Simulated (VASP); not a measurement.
Data:

```
PbI2
1.0
    2.29053    -3.96731     0.00000
    2.29053     3.96731     0.00000
    0.00000     0.00000     7.17209
Pb I
1 2
Cartesian
  0.00000   0.00000   0.00000
  2.29053   1.32244   1.84475
  2.29053  -1.32244   5.32734
```

The numbers are results of r2SCAN meta-GGA, VASP's PBE PAW potentials (set 64) (plane waves; VASP), not measurements. Settings: 480 eV cut-off, 6×6×4 Γ-centred mesh, Gaussian smearing of 0.050 eV, potentials Pb_d I.

Q: Which forces act on the atoms, in eV/Å?

A: 
```json
[
 {"atom": "Pb1", "Fx": "0.000", "Fy": "0.000", "Fz": "0.000"},
 {"atom": "I2", "Fx": "0.000", "Fy": "0.000", "Fz": "0.141"},
 {"atom": "I3", "Fx": "0.000", "Fy": "0.000", "Fz": "-0.141"}
]
```

Q: Give the stress tensor in GPa (positive for a compressed cell).

A: 
```
0.84  0.00  0.00
0.00  0.84  0.00
0.00  0.00  0.86
```
The pressure is its mean diagonal, 0.85 GPa.

The compound is PbI2 in the 1T layered structure. This cell was strained or had an atom moved on purpose.
